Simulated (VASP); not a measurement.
Method: PBEsol GGA, VASP's PBE PAW potentials (set 64) (plane waves; VASP 6.6.1).

Gaps are without spin-orbit coupling.

Q: Order these relaxed crystals by band gap, smallest first: LiF, Fm-3m (225); KMgF3, Pm-3m (221); Mg2ZnP2, P3m1 (156); HgBr, I4/mmm (139).

A: Mg2ZnP2, P3m1 (156) (0.96 eV), HgBr, I4/mmm (139) (1.76 eV), KMgF3, Pm-3m (221) (7.13 eV), LiF, Fm-3m (225) (9.08 eV)
